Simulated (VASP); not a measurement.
Calculation: modified Becke-Johnson potential (mBJ) with spin-orbit coupling, VASP's PBE PAW potentials (set 64) (plane waves; VASP).

Input for VASP

### INCAR
```
SYSTEM=GaP
PREC=Accurate; ENCUT=400; LREAL=.False.
LASPH=.True.
EDIFF=1E-6; NELM=200; ALGO=Normal
LMAXMIX=4; LMIXTAU=.True.
ISMEAR=0; SIGMA=0.05
METAGGA=MBJ; GGA_COMPAT=.False.
MAGMOM=0 0 0 0 0 0 0 0 0 0 0 0
LSORBIT=.True.
ISIF=0
LWAVE=.False.; LCHARG=.False.; LORBIT=11
```

File KPOINTS_OPT:
```
k-points along high-symmetry lines
15
Line-mode
Reciprocal
  0.000000   0.000000   0.000000 ! GAMMA
  0.500000   0.500000   0.000000 ! S

  0.000000   0.000000   0.000000 ! GAMMA
  0.000000   0.000000   0.500000 ! Z

  0.000000   0.000000   0.000000 ! GAMMA
  0.500000   0.000000   0.000000 ! X

  0.000000   0.000000   0.000000 ! GAMMA
  0.000000   0.500000   0.000000 ! Y

  0.000000   0.000000   0.000000 ! GAMMA
  0.500000   0.000000   0.500000 ! U

  0.000000   0.000000   0.000000 ! GAMMA
  0.000000   0.500000   0.500000 ! T

  0.500000   0.500000   0.000000 ! S
  0.500000   0.500000   0.500000 ! R

  0.000000   0.000000   0.500000 ! Z
  0.500000   0.500000   0.500000 ! R
```

**POSCAR**
```
GaP
1
    3.8851175564     0.0000000000     0.0000000000
    0.0000000000     3.8851175564     0.0000000000
    0.0000000000     0.0000000000     5.3771899147
Ga P
2 2
Direct
  0.0000000000   0.0000000000   0.0000000000
  0.5000000000   0.5000000000   0.5000000000
  0.5000000000   0.0000000000   0.2500000000
  0.0000000000   0.5000000000   0.7500000000
```

### KPOINTS
```
Automatic mesh
0
Gamma
6 6 4
0 0 0
```

POTCAR, in this order: Ga_d P (PBE.64 set). Program: vasp_ncl.

Output of the run:

**OUTCAR**
```
 ion  position               nearest neighbor table
   1  0.000  0.000  0.000-   3 2.36   4 2.36   4 2.36   3 2.36
   2  0.500  0.500  0.500-   3 2.36   4 2.36   3 2.36   4 2.36
   3  0.500  0.000  0.250-   1 2.36   2 2.36   2 2.36   1 2.36
   4  0.000  0.500  0.750-   1 2.36   2 2.36   1 2.36   2 2.36
  LATTYP: Found a simple tetragonal cell.
 ALAT       =     3.8851175564
 C/A-ratio  =     1.3840481882
 Subroutine PRICEL returns following result:
  LATTYP: Found a body centered tetragonal cell.
 ALAT       =     3.8851175564
 C/A-ratio  =     1.3840481882
 Subroutine GETGRP returns: Found  8 space group operations
The static configuration has the point symmetry D_2d.
The dynamic configuration has the point symmetry D_2d.
The overall configuration has the point symmetry D_2d.
 Subroutine INISYM returns: Found  8 space group operations
 Subroutine IBZKPT returns following result:
 Found     36 irreducible k-points:

 Following reciprocal coordinates:
            Coordinates               Weight
  0.000000  0.000000  0.000000      1.000000
  0.166667  0.000000  0.000000      4.000000
  0.333333  0.000000  0.000000      4.000000
  0.500000  0.000000  0.000000      2.000000
  0.166667  0.166667  0.000000      4.000000
  0.333333  0.166667  0.000000      8.000000
  0.500000  0.166667  0.000000      4.000000
  0.333333  0.333333  0.000000      4.000000
  0.500000  0.333333  0.000000      4.000000
  0.500000  0.500000  0.000000      1.000000
  0.000000  0.000000  0.250000      2.000000
  0.166667  0.000000  0.250000      4.000000
 -0.166667  0.000000 -0.250000      4.000000
  0.333333  0.000000  0.250000      4.000000
 -0.333333  0.000000 -0.250000      4.000000
  0.500000  0.000000  0.250000      2.000000
  0.500000  0.000000 -0.250000      2.000000
  0.166667  0.166667  0.250000      8.000000
  0.333333  0.166667  0.250000      8.000000
 -0.333333 -0.166667 -0.250000      8.000000
  0.500000  0.166667  0.250000      4.000000
  0.500000 -0.166667 -0.250000      4.000000
  0.333333  0.333333  0.250000      8.000000
  0.500000  0.333333  0.250000      4.000000
  0.500000 -0.333333 -0.250000      4.000000
  0.500000  0.500000  0.250000      2.000000
  0.000000  0.000000  0.500000      1.000000
  0.166667  0.000000  0.500000      4.000000
  0.333333  0.000000  0.500000      4.000000
  0.500000  0.000000  0.500000      2.000000
  0.166667  0.166667  0.500000      4.000000
  0.333333  0.166667  0.500000      8.000000
  0.500000  0.166667  0.500000      4.000000
  0.333333  0.333333  0.500000      4.000000
  0.500000  0.333333  0.500000      4.000000
  0.500000  0.500000  0.500000      1.000000
   k-points           NKPTS =     36   k-points in BZ     NKDIM =     36   number of bands    NBANDS=     44
   number of dos      NEDOS =    301   number of ions     NIONS =      4
   total plane-waves  NPLWV =  28224
   dimension x,y,z NGX =    28 NGY =   28 NGZ =   36
   dimension x,y,z NGXF=    56 NGYF=   56 NGZF=   72
   ions per type =               2   2
   PREC   = accura    normal or accurate (medium, high low for compatibility)
   ISTART =      0    job   : 0-new  1-cont  2-samecut
   ICHARG =      2    charge: 1-file 2-atom 10-const
   ISPIN  =      1    spin polarized calculation?
   LNONCOLLINEAR =      T non collinear calculations
   LSORBIT =      T    spin-orbit coupling
   INIWAV =      1    electr: 0-lowe 1-rand  2-diag
   ENCUT  =  400.0 eV  29.40 Ry    5.42 a.u.   6.34  6.34  8.77*2*pi/ulx,y,z
   NELM   =    200;   NELMIN=  2; NELMDL= -5     # of ELM steps
   EDIFF  = 0.1E-05   stopping-criterion for ELM
   LREAL  =      F    real-space projection
...
```

### OSZICAR
```
       N       E                     dE             d eps       ncg     rms          rms(c)
DAV:   1     0.551139004273E+03    0.55114E+03   -0.14345E+04  3372   0.205E+03
DAV:   2     0.301553192868E+03   -0.24959E+03   -0.24223E+03  3456   0.497E+02
DAV:   3     0.262031564482E+03   -0.39522E+02   -0.38237E+02  3676   0.156E+02
DAV:   4     0.259775797718E+03   -0.22558E+01   -0.22446E+01  3960   0.376E+01
DAV:   5     0.259716968895E+03   -0.58829E-01   -0.58661E-01  4248   0.598E+00    0.781E+00
DAV:   6     0.260904537507E+03    0.11876E+01   -0.17862E+01  3524   0.519E+01    0.545E+00
DAV:   7     0.261004265081E+03    0.99728E-01   -0.28263E+01  3336   0.245E+01    0.490E+00
DAV:   8     0.258250606955E+03   -0.27537E+01   -0.10132E+01  3592   0.151E+01    0.384E+00
DAV:   9     0.260526379598E+03    0.22758E+01   -0.22988E+00  3376   0.654E+00    0.268E+00
DAV:  10     0.261820472626E+03    0.12941E+01   -0.18194E+00  3664   0.705E+00    0.275E+00
DAV:  11     0.262205994722E+03    0.38552E+00   -0.37079E-01  3760   0.324E+00    0.419E+00
DAV:  12     0.262148772153E+03   -0.57223E-01   -0.70057E-02  3684   0.194E+00    0.448E+00
DAV:  13     0.262213925831E+03    0.65154E-01   -0.42966E-03  3840   0.499E-01    0.437E+00
DAV:  14     0.261644082559E+03   -0.56984E+00   -0.11230E-01  3228   0.280E+00    0.573E+00
DAV:  15     0.260422294057E+03   -0.12218E+01   -0.52442E-01  3268   0.441E+00    0.132E+01
DAV:  16     0.260628934437E+03    0.20664E+00   -0.34542E-02  3952   0.163E+00    0.121E+01
DAV:  17     0.260798930977E+03    0.17000E+00   -0.34813E-03  3528   0.759E-01    0.107E+01
DAV:  18     0.261838576237E+03    0.10396E+01   -0.65871E-02  3908   0.414E+00    0.395E+00
DAV:  19     0.262443116285E+03    0.60454E+00   -0.51560E-02  3412   0.163E+00    0.556E-01
DAV:  20     0.262738340981E+03    0.29522E+00   -0.42609E-02  3904   0.130E+00    0.245E-01
DAV:  21     0.262981820347E+03    0.24348E+00   -0.31533E-02  3324   0.849E-01    0.228E-01
DAV:  22     0.263037242577E+03    0.55422E-01   -0.76706E-03  3732   0.519E-01    0.160E-01
DAV:  23     0.262996782983E+03   -0.40460E-01   -0.10591E-02  3352   0.617E-01    0.651E-02
DAV:  24     0.262973517845E+03   -0.23265E-01   -0.18589E-03  3868   0.262E-01    0.472E-02
DAV:  25     0.262945929505E+03   -0.27588E-01   -0.65911E-04  4016   0.225E-01    0.157E-01
DAV:  26     0.262934094272E+03   -0.11835E-01   -0.23496E-04  3356   0.138E-01    0.218E-01
DAV:  27     0.262928708457E+03   -0.53858E-02   -0.70636E-04  3312   0.120E-01    0.205E-01
DAV:  28     0.262964533541E+03    0.35825E-01   -0.17838E-04  3704   0.122E-01    0.408E-02
DAV:  29     0.262980538165E+03    0.16005E-01   -0.22335E-04  3264   0.891E-02    0.149E-02
DAV:  30     0.262978986802E+03   -0.15514E-02   -0.47416E-05  3448   0.489E-02    0.374E-02
DAV:  31     0.262983576829E+03    0.45900E-02   -0.42607E-06  2928   0.146E-02    0.210E-02
DAV:  32     0.262987674582E+03    0.40978E-02   -0.90507E-07  2512   0.787E-03    0.693E-03
DAV:  33     0.262989640798E+03    0.19662E-02   -0.61355E-07  2212   0.611E-03    0.284E-03
DAV:  34     0.262990177823E+03    0.53703E-03   -0.37754E-07  1716   0.522E-03    0.226E-03
DAV:  35     0.262990506690E+03    0.32887E-03   -0.30230E-07  1696   0.438E-03    0.135E-03
DAV:  36     0.262990627494E+03    0.12080E-03   -0.16990E-07  1692   0.407E-03    0.803E-04
DAV:  37     0.262990799609E+03    0.17211E-03   -0.62934E-08  1648   0.233E-03    0.192E-04
DAV:  38     0.262990866596E+03    0.66987E-04   -0.21328E-08  1656   0.147E-03    0.438E-05
DAV:  39     0.262990907343E+03    0.40747E-04   -0.14238E-08  1652   0.100E-03    0.115E-04
DAV:  40     0.262990949791E+03    0.42448E-04   -0.83634E-09  1656   0.775E-04    0.212E-04
DAV:  41     0.262990970337E+03    0.20546E-04   -0.31405E-09  1644   0.500E-04    0.302E-04
DAV:  42     0.262990951212E+03   -0.19125E-04   -0.20307E-09  1620   0.394E-04    0.205E-04
DAV:  43     0.262990951915E+03    0.70351E-06   -0.92823E-10  1620   0.264E-04
   1 F= 0.26299095E+03 E0= 0.26299095E+03  d E =-.101212E-10  mag=     0.0000     0.0000    -0.0000
       N       E                     dE             ncg
       N       E                     dE             ncg
       N       E                     dE             ncg
       N       E                     dE             ncg
```

File OUTCAR:
```
------------------------ aborting loop because EDIFF is reached ----------------------------------------
  volume of cell :       81.16
      direct lattice vectors                 reciprocal lattice vectors
     3.885117556  0.000000000  0.000000000     0.257392469  0.000000000  0.000000000
     0.000000000  3.885117556  0.000000000     0.000000000  0.257392469  0.000000000
     0.000000000  0.000000000  5.377189915     0.000000000  0.000000000  0.185970742
  FREE ENERGIE OF THE ION-ELECTRON SYSTEM (eV)
  ---------------------------------------------------
  free  energy   TOTEN  =       262.9909519155 eV

  energy  without entropy=      262.9909519155  energy(sigma->0) =      262.99095192

     CMBJ =    1.0000

     CMBJA=   -0.0120

     CMBJB=    1.0230

     CMBJE=    0.5000

    CMBJ =    1.2184

 total charge

# of ion       s       p       d       tot
------------------------------------------
    1        0.741   0.708  10.022  11.471
    2        0.741   0.708  10.022  11.471
    3        0.992   1.581   0.000   2.573
    4        0.992   1.581   0.000   2.573
--------------------------------------------------
tot          3.467   4.577  20.044  28.088

 magnetization (x)

# of ion       s       p       d       tot
------------------------------------------
    1        0.000   0.000   0.000   0.000
    2        0.000   0.000   0.000   0.000
    3       -0.000   0.000   0.000   0.000
    4        0.000   0.000   0.000   0.000
--------------------------------------------------
tot          0.000   0.000   0.000   0.000

 magnetization (y)

# of ion       s       p       d       tot
------------------------------------------
    1        0.000   0.000  -0.000   0.000
    2        0.000   0.000  -0.000   0.000
    3       -0.000   0.000   0.000   0.000
    4        0.000   0.000   0.000   0.000
--------------------------------------------------
tot          0.000   0.000  -0.000   0.000

 magnetization (z)

# of ion       s       p       d       tot
------------------------------------------
    1        0.000  -0.000   0.000  -0.000
    2       -0.000  -0.000   0.000  -0.000
    3        0.000  -0.000   0.000  -0.000
    4       -0.000  -0.000   0.000  -0.000
--------------------------------------------------
tot         -0.000  -0.000   0.000  -0.000

 Ion:    1  E_soc:     -0.0108781

 Ion:    2  E_soc:     -0.0108781

 Ion:    3  E_soc:     -0.0008714

 Ion:    4  E_soc:     -0.0008714
```
(Selected blocks of OUTCAR.)

### OUTCAR
```
 val. band max:        4.5780326046   @ k =   0.0000   0.0000   0.0000

 cond. band min:       6.7986433088   @ k =   0.0000   0.0000   0.2500


 Fermi energy:         4.7828402995

 k-point     1 :       0.0000    0.0000    0.0000
  band No.  band energies     occupation
      1     -10.4091      1.00000
      2     -10.4091      1.00000
      3     -10.3660      1.00000
      4     -10.3660      1.00000
      5     -10.3614      1.00000
      6     -10.3614      1.00000
      7     -10.3343      1.00000
      8     -10.3343      1.00000
      9      -9.9578      1.00000
     10      -9.9578      1.00000
     11      -9.9546      1.00000
     12      -9.9546      1.00000
     13      -9.8623      1.00000
     14      -9.8623      1.00000
     15      -9.8588      1.00000
     16      -9.8588      1.00000
     17      -9.8532      1.00000
     18      -9.8532      1.00000
     19      -9.8367      1.00000
     20      -9.8367      1.00000
     21      -7.7434      1.00000
     22      -7.7434      1.00000
     23      -4.8332      1.00000
     24      -4.8332      1.00000
     25      -1.7538      1.00000
     26      -1.7538      1.00000
     27       1.8570      1.00000
     28       1.8570      1.00000
     29       1.8775      1.00000
     30       1.8775      1.00000
     31       4.4086      1.00000
     32       4.4086      1.00000
     33       4.4688      1.00000
     34       4.4688      1.00000
     35       4.5780      1.00000
     36       4.5780      1.00000
     37       6.8295      0.00000
     38       6.8295      0.00000
     39       7.0002      0.00000
     40       7.0002      0.00000
     41       7.4134      0.00000
     42       7.4134      0.00000
     43       8.9884      0.00000
     44       8.9884      0.00000

 k-point     2 :       0.1667    0.0000    0.0000
  band No.  band energies     occupation
      1     -10.4235      1.00000
      2     -10.3904      1.00000
      3     -10.3709      1.00000
      4     -10.3698      1.00000
...
```

mBJ is a potential without an energy functional, so only the levels count.

The compound is GaP in the zinc blende structure. This cell is bulk GaP strained as in a film, without a surface, at an in-plane strain of +1 % and +1 %.

The band edges printed above are those of the 6 × 6 × 4 mesh. Along the lines of KPOINTS_OPT the conduction band goes lower, to 6.753 eV between Γ and Z, which makes the gap 2.175 eV. The cell holds two formula units, so its zone is folded: the X point of the primitive cell along the film's normal falls on Γ, and the low empty levels at Γ don't mean a nearly direct gap.
